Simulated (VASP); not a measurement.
Calculation: PBE GGA, VASP's PBE PAW potentials (set 64) (plane waves; VASP 6.6.1).

VASP input:

POSCAR:
```
K2S
1
    0.0000000000     3.7297298228     3.7297298228
    3.7297298228     0.0000000000     3.7297298228
    3.7297298228     3.7297298228    -0.0000000000
K S
2 1
Direct
  0.2500000000   0.2500000000   0.2500000000
  0.7500000000   0.7500000000   0.7500000000
 -0.0067028984  -0.0067028984   1.0067028984
```

KPOINTS:
```
kpoints
0
gamma
 6 6 6
```

### INCAR
```
SYSTEM = K2S
PREC = Accurate; ENCUT = 480; LREAL = .False.
LASPH = .True.
EDIFF = 1E-7; NELM = 100; ALGO = Normal
ISMEAR = 0; SIGMA = 0.05
GGA = PE
ISIF = 2
LWAVE = .False.; LCHARG = .False.
```

POTCAR, in this order: K_sv S (PBE.64 set). Program: vasp_std.

Task: Estimate the energy per atom (σ→0), largest force, band gap (on the k-mesh).

Result: 
- energy per atom (σ→0): -302.9 kJ/mol-atom
- band gap (on the k-mesh): 2.32 eV
- largest force: 0.103 eV/Å

File OSZICAR:
```
...
DAV:  11    -0.941779226170E+01   -0.35050E-03   -0.24515E-03  1304   0.177E-01    0.420E-02
DAV:  12    -0.941805561121E+01   -0.26335E-03   -0.93472E-04  1032   0.114E-01    0.564E-02
DAV:  13    -0.941804500756E+01    0.10604E-04   -0.11120E-04  1488   0.336E-02    0.122E-02
DAV:  14    -0.941804556964E+01   -0.56208E-06   -0.29937E-06  1120   0.767E-03    0.292E-03
DAV:  15    -0.941804584597E+01   -0.27633E-06   -0.27743E-07  1056   0.293E-03    0.161E-03
DAV:  16    -0.941804601188E+01   -0.16592E-06   -0.13276E-07   864   0.198E-03    0.511E-04
DAV:  17    -0.941804601451E+01   -0.26214E-08   -0.48022E-09  1080   0.464E-04
   1 F= -.94180460E+01 E0= -.94180460E+01  d E =-.377764E-12
```

The compound is K2S in the antifluorite structure. This cell was strained or had an atom moved on purpose.
